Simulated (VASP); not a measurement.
Data:

```
CELL_PARAMETERS angstrom
      1.80035    -3.11831     0.00000
      1.80035     3.11831     0.00000
      0.00000     0.00000     5.43102
ATOMIC_POSITIONS crystal
  Mn 0.00000 0.00000 0.50000
  Mn 0.00000 0.00000 0.00000
  As 0.33333 0.66667 0.25000
  As 0.66667 0.33333 0.75000
```
Starting moments (μB, in the order of the record's atoms Mn Mn As As): 2.8 2.8 -0.1 -0.1.

All values below come from PBE GGA with D3 dispersion (Becke-Johnson damping), VASP's PBE PAW potentials (set 64) (plane waves; VASP 6.6.1). Numerical set-up: 520 eV cut-off, 11×11×7 Γ-centred mesh, tetrahedra with Blöchl corrections, potentials Mn_pv As.

The cores are frozen, which limits the accuracy of field gradients.

Q: Give the principal components of the electric field gradient (V/Å²) and the asymmetry η at each nucleus.

A: 
```csv
atom,Vxx,Vyy,Vzz,η
Mn1,23.1,23.1,-46.2,0.00
Mn2,23.1,23.1,-46.2,0.00
As3,-10.4,-10.4,20.9,0.00
As4,-10.4,-10.4,20.9,0.00
```

The compound is MnAs in the NiAs type structure. It was relaxed first, which changed the volume by -11 %.
